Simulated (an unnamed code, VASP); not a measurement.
# Cross-check of PtS2 between VASP and the unnamed code, part 3 of 3

Wanted: the spread between two codes on one cell, functional and k mesh. The cell is generated by rule, not measured, and may not be a known phase. The cell is taken from a series of runs on this material, whose earlier steps may have relaxed, scaled, displaced or heated it; both programs get it as it stands.

VASP 6.6.1 and the unnamed code.

So far: The structure; the unnamed code: zone-centre phonons, PBE; VASP: zone-centre phonons, PBE.

**3. VASP: zone-centre phonons, PBE (continued)**

Level of this step: PBE; plane waves and PAW (Pt, S); invented cell (VASP).

Numbers of over 12 decimals in the logs are rounded to 6 here.

OUTCAR, selected parts (step 3):

```text
ion  position               nearest neighbor table
   1  0.000  0.000  0.000-   3 2.39   4 2.39   5 2.41   6 2.41   5 2.41   6 2.41
   2  0.500  0.500  0.500-   5 2.39   6 2.39   3 2.41   4 2.41   3 2.41   4 2.41
   3  0.310  0.310  0.000-   1 2.39   2 2.41   2 2.41
   4  0.690  0.690  0.000-   1 2.39   2 2.41   2 2.41
   5  0.810  0.190  0.500-   2 2.39   1 2.41   1 2.41
   6  0.190  0.810  0.500-   2 2.39   1 2.41   1 2.41

  LATTYP: Found a simple tetragonal cell.
 ALAT       =     5.4509941254
 C/A-ratio  =     0.7009609729

 Subroutine GETGRP returns: Found 16 space group operations
 (whereof  8 operations were pure point group operations)

The static configuration has the point symmetry D_2h.
 The point group associated with its full space group is D_4h.

 Found     50 irreducible k-points:

   k-points           NKPTS =     50   k-points in BZ     NKDIM =     50   number of bands    NBANDS=     28

   dimension x,y,z NGX =    40 NGY =   40 NGZ =   28
   dimension x,y,z NGXF=    80 NGYF=   80 NGZF=   56

   ENCUT  =  500.0 eV  36.75 Ry    6.06 a.u.   9.94  9.94  6.97*2*pi/ulx,y,z

   NELECT =      44.0000    total number of electrons

 k-points in reciprocal lattice and weights: Automatic mesh
   0.00000000  0.00000000  0.00000000       0.003
   0.16666667  0.00000000  0.00000000       0.014
   0.33333333  0.00000000  0.00000000       0.014
   0.50000000  0.00000000  0.00000000       0.007
   0.16666667  0.16666667  0.00000000       0.014
   0.33333333  0.16666667  0.00000000       0.028
   0.50000000  0.16666667  0.00000000       0.014
   0.33333333  0.33333333  0.00000000       0.014
   0.50000000  0.33333333  0.00000000       0.014
[...]
0.50000000  0.33333333  0.50000000       0.014
   0.50000000  0.50000000  0.50000000       0.003

 average (electrostatic) potential at core
       1 -68.9667       2 -68.9667       3 -85.9175       4 -85.9175       5 -85.9175
       6 -85.9175

[...]
2.72550      2.72550      1.91047         0.000000      0.000000      0.000000
      1.68965      1.68965      0.00000         0.005343      0.005343      0.000000
      3.76135      3.76135      0.00000        -0.005343     -0.005343      0.000000
      4.41515      1.03585      1.91047         0.005343     -0.005343      0.000000
      1.03585      4.41515      1.91047        -0.005343      0.005343      0.000000
 -----------------------------------------------------------------------------------
    total drift:                               -0.000000      0.000000     -0.000000

 Eigenvectors and eigenvalues of the dynamical matrix
 ----------------------------------------------------

   1 f  =   11.881902 THz    74.656190 2PiTHz  396.337576 cm-1    49.139575 meV
             X         Y         Z           dx          dy          dz
      0.000000  0.000000  0.000000     0.000000   -0.000000    0.000000
      2.725497  2.725497  1.910467     0.000000   -0.000000    0.000000
      1.689649  1.689649  0.000000    -0.353553   -0.353553   -0.000000
      3.761345  3.761345  0.000000     0.353553    0.353553   -0.000000
      4.415146  1.035848  1.910467     0.353553   -0.353553   -0.000000
      1.035848  4.415146  1.910467    -0.353553    0.353553   -0.000000

   2 f  =   10.665653 THz    67.014274 2PiTHz  355.767887 cm-1    44.109576 meV
             X         Y         Z           dx          dy          dz
      0.000000  0.000000  0.000000    -0.000000    0.000000   -0.196806
      2.725497  2.725497  1.910467    -0.000000    0.000000    0.196806
      1.689649  1.689649  0.000000    -0.000000   -0.000000   -0.480243
      3.761345  3.761345  0.000000     0.000000    0.000000   -0.480243
      4.415146  1.035848  1.910467     0.000000   -0.000000    0.480243
      1.035848  4.415146  1.910467     0.000000   -0.000000    0.480243

   3 f  =   10.083350 THz    63.355554 2PiTHz  336.344340 cm-1    41.701365 meV
             X         Y         Z           dx          dy          dz
      0.000000  0.000000  0.000000    -0.000000   -0.000000    0.000000
      2.725497  2.725497  1.910467    -0.000000   -0.000000    0.000000
      1.689649  1.689649  0.000000     0.353553    0.353553    0.000000
      3.761345  3.761345  0.000000    -0.353553   -0.353553   -0.000000
      4.415146  1.035848  1.910467     0.353553   -0.353553   -0.000000
      1.035848  4.415146  1.910467    -0.353553    0.353553    0.000000

   4 f  =    9.956781 THz    62.560298 2PiTHz  332.122451 cm-1    41.177917 meV
             X         Y         Z           dx          dy          dz
      0.000000  0.000000  0.000000     0.217598   -0.027105    0.000000
      2.725497  2.725497  1.910467     0.232518    0.086317    0.000000
      1.689649  1.689649  0.000000    -0.327151   -0.413002   -0.000000
      3.761345  3.761345  0.000000    -0.327151   -0.413002   -0.000000
      4.415146  1.035848  1.910467    -0.228100    0.339959   -0.000000
      1.035848  4.415146  1.910467    -0.228100    0.339959   -0.000000

   5 f  =    9.956781 THz    62.560298 2PiTHz  332.122451 cm-1    41.177917 meV
             X         Y         Z           dx          dy          dz
      0.000000  0.000000  0.000000    -0.086317    0.232518   -0.000000
      2.725497  2.725497  1.910467     0.027105    0.217598   -0.000000
      1.689649  1.689649  0.000000    -0.339959   -0.228100    0.000000
      3.761345  3.761345  0.000000    -0.339959   -0.228100    0.000000
      4.415146  1.035848  1.910467     0.413002   -0.327151    0.000000
      1.035848  4.415146  1.910467     0.413002   -0.327151    0.000000

   6 f  =    9.675523 THz    60.793105 2PiTHz  322.740713 cm-1    40.014731 meV
             X         Y         Z           dx          dy          dz
      0.000000  0.000000  0.000000    -0.000000    0.000000    0.351793
      2.725497  2.725497  1.910467    -0.000000    0.000000    0.351793
      1.689649  1.689649  0.000000    -0.000000   -0.000000   -0.433729
      3.761345  3.761345  0.000000    -0.000000    0.000000   -0.433729
      4.415146  1.035848  1.910467     0.000000   -0.000000   -0.433729
      1.035848  4.415146  1.910467     0.000000   -0.000000   -0.433729

   7 f  =    8.386052 THz    52.691121 2PiTHz  279.728598 cm-1    34.681910 meV
             X         Y         Z           dx          dy          dz
      0.000000  0.000000  0.000000    -0.000000    0.000000    0.000000
      2.725497  2.725497  1.910467     0.000000    0.000000    0.000000
      1.689649  1.689649  0.000000    -0.000000    0.000000    0.707103
      3.761345  3.761345  0.000000     0.000000   -0.000000   -0.707103
      4.415146  1.035848  1.910467    -0.000000   -0.000000    0.002343
      1.035848  4.415146  1.910467     0.000000   -0.000000   -0.002343

   8 f  =    8.386052 THz    52.691121 2PiTHz  279.728598 cm-1    34.681910 meV
             X         Y         Z           dx          dy          dz
      0.000000  0.000000  0.000000     0.000000   -0.000000   -0.000000
      2.725497  2.725497  1.910467     0.000000   -0.000000   -0.000000
      1.689649  1.689649  0.000000     0.000000    0.000000   -0.002343
      3.761345  3.761345  0.000000     0.000000   -0.000000    0.002343
      4.415146  1.035848  1.910467    -0.000000    0.000000    0.707103
      1.035848  4.415146  1.910467    -0.000000    0.000000   -0.707103

   9 f  =    3.436690 THz    21.593361 2PiTHz  114.635643 cm-1    14.213002 meV
             X         Y         Z           dx          dy          dz
      0.000000  0.000000  0.000000    -0.316367   -0.584064    0.000000
      2.725497  2.725497  1.910467     0.373255    0.616735   -0.000000
      1.689649  1.689649  0.000000     0.011295    0.059256   -0.000000
      3.761345  3.761345  0.000000     0.011295    0.059256   -0.000000
      4.415146  1.035848  1.910467    -0.079145   -0.098222    0.000000
      1.035848  4.415146  1.910467    -0.079145   -0.098222    0.000000

  10 f  =    3.436690 THz    21.593361 2PiTHz  114.635643 cm-1    14.213002 meV
             X         Y         Z           dx          dy          dz
      0.000000  0.000000  0.000000     0.616735   -0.373255    0.000000
      2.725497  2.725497  1.910467    -0.584064    0.316367    0.000000
      1.689649  1.689649  0.000000    -0.098222    0.079145    0.000000
      3.761345  3.761345  0.000000    -0.098222    0.079145   -0.000000
      4.415146  1.035848  1.910467     0.059256   -0.011295    0.000000
      1.035848  4.415146  1.910467     0.059256   -0.011295    0.000000

  11 f  =    2.773669 THz    17.427477 2PiTHz   92.519643 cm-1    11.470969 meV
             X         Y         Z           dx          dy          dz
      0.000000  0.000000  0.000000     0.000000   -0.000000    0.679167
      2.725497  2.725497  1.910467    -0.000000   -0.000000   -0.679167
      1.689649  1.689649  0.000000     0.000000   -0.000000   -0.139163
      3.761345  3.761345  0.000000    -0.000000   -0.000000   -0.139163
      4.415146  1.035848  1.910467    -0.000000   -0.000000    0.139163
      1.035848  4.415146  1.910467    -0.000000   -0.000000    0.139163

  12 f  =    0.011755 THz     0.073860 2PiTHz    0.392109 cm-1     0.048615 meV
             X         Y         Z           dx          dy          dz
      0.000000  0.000000  0.000000     0.608154   -0.073033    0.000000
      2.725497  2.725497  1.910467     0.608285   -0.074113    0.000000
      1.689649  1.689649  0.000000     0.247969   -0.030994    0.000000
      3.761345  3.761345  0.000000     0.247969   -0.030994    0.000000
      4.415146  1.035848  1.910467     0.247724   -0.028967    0.000000
      1.035848  4.415146  1.910467     0.247724   -0.028967    0.000000

  13 f  =    0.011755 THz     0.073860 2PiTHz    0.392109 cm-1     0.048615 meV
             X         Y         Z           dx          dy          dz
      0.000000  0.000000  0.000000     0.074113    0.608285   -0.000000
      2.725497  2.725497  1.910467     0.073033    0.608154   -0.000000
      1.689649  1.689649  0.000000     0.028967    0.247724   -0.000000
      3.761345  3.761345  0.000000     0.028967    0.247724   -0.000000
      4.415146  1.035848  1.910467     0.030994    0.247969   -0.000000
      1.035848  4.415146  1.910467     0.030994    0.247969   -0.000000
    [... 43 further lines ...]
      4.415146  1.035848  1.910467     0.353553    0.353553    0.000000
      1.035848  4.415146  1.910467    -0.353553   -0.353553   -0.000000

 ELASTIC MODULI CONTR FROM IONIC RELAXATION (kBar)
 Direction    XX          YY          ZZ          XY          YZ          ZX
 --------------------------------------------------------------------------------
 XX          -0.7143     -0.7143     13.3293      0.0000      0.0000      0.0000
 YY          -0.7143     -0.7143     13.3293     -0.0000     -0.0000      0.0000
 ZZ          13.3293     13.3293   -248.7429      0.0000     -0.0000     -0.0000
 XY           0.0000     -0.0000      0.0000     -2.1701     -0.0000      0.0000
 YZ           0.0000     -0.0000     -0.0000     -0.0000   -193.4097     -0.0000
 ZX           0.0000      0.0000     -0.0000      0.0000     -0.0000   -221.4374
 --------------------------------------------------------------------------------
```

**4. Side by side**

Known differences besides the potentials themselves: VASP's run holds the zone centre alone; the data sets hold 60 valence electrons in the unnamed code (on its default PAW (the set named soft_2) files) and 44 in VASP; the cutoff is 420 eV in the unnamed code and 500 eV in VASP. Total energies have different zeros and are not compared.

Compared:

| quantity | unnamed code | VASP | difference |
| --- | --- | --- | --- |
| optical mode 1 (imaginary, printed as negative) (cm⁻¹) | -158.7 | -158.9 | +0.2 |
| optical mode 2 (imaginary, printed as negative) (cm⁻¹) | -154.1 | -150.8 | -3.2 |
| optical mode 3 to 4 (imaginary, printed as negative) (cm⁻¹) | -151.4 | -150.6 | -0.8 |
| optical mode 5 (cm⁻¹) | 92.8 | 92.5 | +0.36 % |
| optical mode 6 to 7 (cm⁻¹) | 114.1 | 114.6 | -0.47 % |
| optical mode 8 to 9 (cm⁻¹) | 280.3 | 279.7 | +0.21 % |
| optical mode 10 (cm⁻¹) | 323.5 | 322.7 | +0.24 % |
| optical mode 11 to 12 (cm⁻¹) | 333.3 | 332.1 | +0.36 % |
| optical mode 13 (cm⁻¹) | 338.4 | 336.3 | +0.63 % |
| optical mode 14 (cm⁻¹) | 355.6 | 355.8 | -0.04 % |
| optical mode 15 (cm⁻¹) | 394.9 | 396.3 | -0.36 % |

Modes are paired by rising frequency, not by their patterns, so a pair may set unlike modes beside each other; they are those without the splitting of longitudinal modes.

**5. Outcome**

```
r.m.s. difference of the optical zone-centre modes, each program's sorted by frequency (zone-centre phonons, PBE) : 1.2 cm⁻¹
difference in optical mode 13 (zone-centre phonons, PBE)                                                          : +0.6 %
```

**Reading.** The r.m.s. difference of the optical zone-centre modes, each program's sorted by frequency is 1.2 cm⁻¹ (zone-centre phonons, PBE). The data sets hold unlike numbers of valence electrons (60 in the unnamed code and 44 in VASP), so part of the differences may come from the potentials. Among the rows given in per cent, the largest difference of the zone-centre phonons, PBE pair is in optical mode 13, +0.6 %. How closely two codes agree says nothing of how well the functional describes the real material.

Wall times of the underlying runs (DFPT phonons, PBE, PtS2, 6 atoms, k-mesh 6×6×8), on shared hosts:

| program | cutoff | q-mesh | hardware | wall time |
| --- | --- | --- | --- | --- |
| VASP | 500 eV | – | 2 MPI ranks of Intel Xeon Platinum 8488C (Sapphire Rapids) | not given |
| unnamed code | 420 eV | 1×1×2 | 8 threads of Arm Neoverse V2 | 38 s |

[Lines on the potential files, build, host, timing and source positions are cut from VASP's logs without a mark.]

[Logs are printed without paths, hosts, clocks, repeated set-up lines and the standing remarks that a program may print on its own settings, such as how far it seeks lower states.]

[Hosts, paths, dates, database ids (printed as entryN), source tags and the programs' standing remarks are cut or masked in the printed files.]

[VASP runs that did not converge can be left out without a line of their own.]
